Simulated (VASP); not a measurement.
OSZICAR of a VASP run on TiN (rock salt):

**OSZICAR**
```
       N       E                     dE             d eps       ncg     rms          rms(c)
DAV:   1     0.146382183552E+03    0.14638E+03   -0.89948E+03  2880   0.171E+03
DAV:   2    -0.116318954373E+02   -0.15801E+03   -0.15098E+03  3028   0.425E+02
DAV:   3    -0.240285805398E+02   -0.12397E+02   -0.12095E+02  3432   0.118E+02
DAV:   4    -0.246565444441E+02   -0.62796E+00   -0.62748E+00  4012   0.254E+01
DAV:   5    -0.246747045391E+02   -0.18160E-01   -0.18158E-01  3696   0.368E+00    0.198E+01
DAV:   6    -0.198099629179E+02    0.48647E+01   -0.30120E+01  3456   0.728E+01    0.680E+00
DAV:   7    -0.195925545309E+02    0.21741E+00   -0.29309E+00  3276   0.228E+01    0.540E+00
DAV:   8    -0.196312442512E+02   -0.38690E-01   -0.75405E-01  3084   0.128E+01    0.328E+00
DAV:   9    -0.195788626344E+02    0.52382E-01   -0.13940E-01  3096   0.606E+00    0.109E+00
DAV:  10    -0.195757051714E+02    0.31575E-02   -0.55586E-02  3180   0.368E+00    0.477E-01
DAV:  11    -0.195745328512E+02    0.11723E-02   -0.56215E-03  3228   0.117E+00    0.110E-01
DAV:  12    -0.195744676200E+02    0.65231E-04   -0.63549E-04  3880   0.403E-01    0.299E-02
DAV:  13    -0.195744667387E+02    0.88131E-06   -0.75127E-05  3552   0.127E-01    0.822E-03
DAV:  14    -0.195744667632E+02   -0.24520E-07   -0.26145E-06  3348   0.216E-02    0.179E-03
DAV:  15    -0.195744667218E+02    0.41369E-07   -0.35873E-07  3256   0.863E-03
   1 F= -.20565194E+02 E0= -.20565272E+02  d E =0.235232E-03
```

Task: Which electronic solver shows in the log?

Result: It is blocked Davidson (ALGO = Normal, or the opening steps of other solvers). The INCAR had ALGO = Normal.

Task: Can the final energy be trusted as converged?

Result: The run converged. It stopped with EDIFF = 1E-7, NELM = 100 (PBE GGA with D3 dispersion (Becke-Johnson damping), plane waves, VASP's PBE PAW potentials (set 64)).

The compound is TiN in the rock salt structure. This cell is one point of a volume scan, at 0.97 of the reference volume. The electron count is odd and the run is not spin-polarised, which forces a metal.
